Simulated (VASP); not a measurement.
## Na2Te (space group Fm-3m): computed properties

Level of theory: PBEsol GGA, VASP's PBE PAW potentials (set 64) (plane waves; VASP).

```yaml
space_group: Fm-3m (225)
cell: a = b = c = 7.247 Å, α = β = γ = 90.00°
volume_per_atom: 31.72 Å^3/atom
band gap (over mesh and band path): 2.01 eV
smallest direct gap (over mesh and band path): 2.01 eV
hill_bulk_modulus: 204 kbar
hill_shear_modulus: 11.4 GPa
Poisson's ratio: 0.264
band_edge_character: direct, Γ to Γ
density: 3.03 g/cm³
optical Γ-point spectrum: 138 (×3), 157 (×3) cm⁻¹
C11: 34.5 GPa
C12: 13.3 GPa
C44: 11.9 GPa
```

```xyz
3
Lattice="0.0000 3.6237 3.6237 3.6237 0.0000 3.6237 3.6237 3.6237 0.0000" Properties=species:S:1:pos:R:3 pbc="T T T"
Na     1.8119     1.8119     1.8119
Na     5.4356     5.4356     5.4356
Te     7.2475     3.6237     3.6237
```

Unless said otherwise, spin-orbit coupling is left out, though it shifts the bands of the heavy elements here.

The structure comes from a computed database's Na2Te entry (Fm-3m); how it stands against other phases isn't given here. It was relaxed first. Symmetry was kept, so distortions that lower it aren't found.
